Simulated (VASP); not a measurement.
OSZICAR of a VASP run on MnAs (NiAs type):

### OSZICAR
```
       N       E                     dE             d eps       ncg     rms          rms(c)
DAV:   1     0.353985324783E+03    0.35399E+03   -0.19799E+04  5616   0.163E+03
DAV:   2    -0.152640435906E+01   -0.35551E+03   -0.34557E+03  5448   0.453E+02
DAV:   3    -0.219586452878E+02   -0.20432E+02   -0.19898E+02  7064   0.113E+02
DAV:   4    -0.223774283098E+02   -0.41878E+00   -0.41816E+00  5528   0.153E+01
DAV:   5    -0.223834945597E+02   -0.60662E-02   -0.60656E-02  6512   0.213E+00    0.184E+01
DAV:   6    -0.236800587495E+02   -0.12966E+01   -0.47809E+01  5904   0.703E+01    0.210E+01
DAV:   7    -0.195844277889E+02    0.40956E+01   -0.19126E+01  5664   0.486E+01    0.536E+00
DAV:   8    -0.196750872689E+02   -0.90659E-01   -0.12006E+00  5528   0.603E+00    0.281E+00
DAV:   9    -0.196556893664E+02    0.19398E-01   -0.16535E-01  5872   0.386E+00    0.940E-01
DAV:  10    -0.196560212615E+02   -0.33190E-03   -0.15739E-02  5680   0.951E-01    0.565E-01
DAV:  11    -0.196556834728E+02    0.33779E-03   -0.28319E-03  6064   0.515E-01    0.210E-01
DAV:  12    -0.196557882496E+02   -0.10478E-03   -0.60176E-04  6408   0.223E-01    0.769E-02
DAV:  13    -0.196557969928E+02   -0.87432E-05   -0.68636E-05  6464   0.559E-02    0.324E-02
DAV:  14    -0.196557993753E+02   -0.23825E-05   -0.26622E-05  6112   0.376E-02    0.123E-02
DAV:  15    -0.196557984609E+02    0.91448E-06   -0.24489E-06  5616   0.140E-02    0.360E-03
DAV:  16    -0.196557985403E+02   -0.79425E-07   -0.34088E-07  4888   0.356E-03
   1 F= -.19655799E+02 E0= -.19655506E+02  d E =-.196558E+02  mag=     5.2081
       N       E                     dE             d eps       ncg     rms          rms(c)
DAV:   1    -0.196574931646E+02   -0.16947E-02   -0.42975E-02  5376   0.167E+00    0.299E-01
DAV:   2    -0.196564330806E+02    0.10601E-02   -0.22028E-03  6176   0.502E-01    0.172E-01
DAV:   3    -0.196562714579E+02    0.16162E-03   -0.11617E-03  5888   0.390E-01    0.124E-01
DAV:   4    -0.196561555589E+02    0.11590E-03   -0.37221E-04  5968   0.200E-01    0.503E-02
DAV:   5    -0.196561593424E+02   -0.37835E-05   -0.21684E-05  5512   0.382E-02    0.318E-02
DAV:   6    -0.196561609475E+02   -0.16051E-05   -0.73466E-06  6032   0.257E-02    0.123E-02
DAV:   7    -0.196561603307E+02    0.61682E-06   -0.14920E-06  6056   0.110E-02    0.470E-03
DAV:   8    -0.196561602910E+02    0.39749E-07   -0.22610E-07  3632   0.514E-03
   2 F= -.19656160E+02 E0= -.19655873E+02  d E =-.361751E-03  mag=     5.2192
       N       E                     dE             d eps       ncg     rms          rms(c)
DAV:   1    -0.196609736691E+02   -0.48133E-02   -0.14135E-01  5376   0.303E+00    0.543E-01
DAV:   2    -0.196574812649E+02    0.34924E-02   -0.70978E-03  6176   0.900E-01    0.311E-01
DAV:   3    -0.196569758600E+02    0.50540E-03   -0.38130E-03  5880   0.706E-01    0.226E-01
DAV:   4    -0.196565863146E+02    0.38955E-03   -0.12521E-03  5968   0.370E-01    0.905E-02
DAV:   5    -0.196565962248E+02   -0.99103E-05   -0.71420E-05  5488   0.702E-02    0.563E-02
DAV:   6    -0.196565996682E+02   -0.34434E-05   -0.22084E-05  6040   0.445E-02    0.218E-02
DAV:   7    -0.196565985252E+02    0.11430E-05   -0.46155E-06  6024   0.195E-02    0.805E-03
DAV:   8    -0.196565985045E+02    0.20650E-07   -0.72409E-07  5096   0.912E-03
   3 F= -.19656599E+02 E0= -.19656370E+02  d E =-.799964E-03  mag=     5.2366
       N       E                     dE             d eps       ncg     rms          rms(c)
DAV:   1    -0.196740921019E+02   -0.17494E-01   -0.56165E-01  5376   0.604E+00    0.108E+00
DAV:   2    -0.196601612739E+02    0.13931E-01   -0.26959E-02  6184   0.175E+00    0.607E-01
DAV:   3    -0.196582627419E+02    0.18985E-02   -0.14678E-02  5872   0.138E+00    0.454E-01
DAV:   4    -0.196566961501E+02    0.15666E-02   -0.50099E-03  5968   0.751E-01    0.166E-01
DAV:   5    -0.196567169521E+02   -0.20802E-04   -0.27915E-04  5496   0.141E-01    0.965E-02
DAV:   6    -0.196567181196E+02   -0.11674E-05   -0.59598E-05  6096   0.722E-02    0.370E-02
DAV:   7    -0.196567160515E+02    0.20681E-05   -0.13741E-05  5992   0.349E-02    0.132E-02
DAV:   8    -0.196567161926E+02   -0.14111E-06   -0.21791E-06  5776   0.159E-02    0.377E-03
DAV:   9    -0.196567161701E+02    0.22455E-07   -0.17230E-07  4032   0.315E-03
   4 F= -.19656716E+02 E0= -.19656702E+02  d E =-.917630E-03  mag=     5.2590
       N       E                     dE             d eps       ncg     rms          rms(c)
DAV:   1    -0.196605858094E+02   -0.38696E-02   -0.12195E-01  5376   0.282E+00    0.496E-01
DAV:   2    -0.196576073649E+02    0.29784E-02   -0.58474E-03  6168   0.829E-01    0.281E-01
DAV:   3    -0.196571749474E+02    0.43242E-03   -0.31502E-03  5888   0.640E-01    0.214E-01
DAV:   4    -0.196568189782E+02    0.35597E-03   -0.10721E-03  5992   0.347E-01    0.720E-02
DAV:   5    -0.196568204146E+02   -0.14364E-05   -0.59456E-05  5472   0.637E-02    0.418E-02
DAV:   6    -0.196568190043E+02    0.14104E-05   -0.13153E-05  6200   0.352E-02    0.154E-02
DAV:   7    -0.196568200241E+02   -0.10198E-05   -0.29443E-06  5936   0.160E-02    0.642E-03
DAV:   8    -0.196568201241E+02   -0.10003E-06   -0.41052E-07  4568   0.702E-03    0.180E-03
DAV:   9    -0.196568201739E+02   -0.49784E-07   -0.33705E-08  2688   0.155E-03
   5 F= -.19656820E+02 E0= -.19656699E+02  d E =-.102163E-02  mag=     5.2507
```

Question: Which electronic solver shows in the log?

Answer: It is blocked Davidson (ALGO = Normal, or the opening steps of other solvers). The INCAR had ALGO = Normal.

Question: How was spin treated?

Answer: Collinear spin (ISPIN = 2): the summary line carries one mag value, 5.25 μB in the cell.

Question: Can the final energy be trusted as converged?

Answer: The calculation finished and met its thresholds. It stopped with EDIFF = 1E-7, NELM = 100, NSW = 30 and EDIFFG = -0.01 after 5 ionic steps (vdW-DF-cx, plane waves, VASP's PBE PAW potentials (set 64)).

The compound is MnAs in the NiAs type structure. This cell is one point of a volume scan, at 1.03 of the reference volume. Symmetry was kept, so distortions that lower it aren't found.
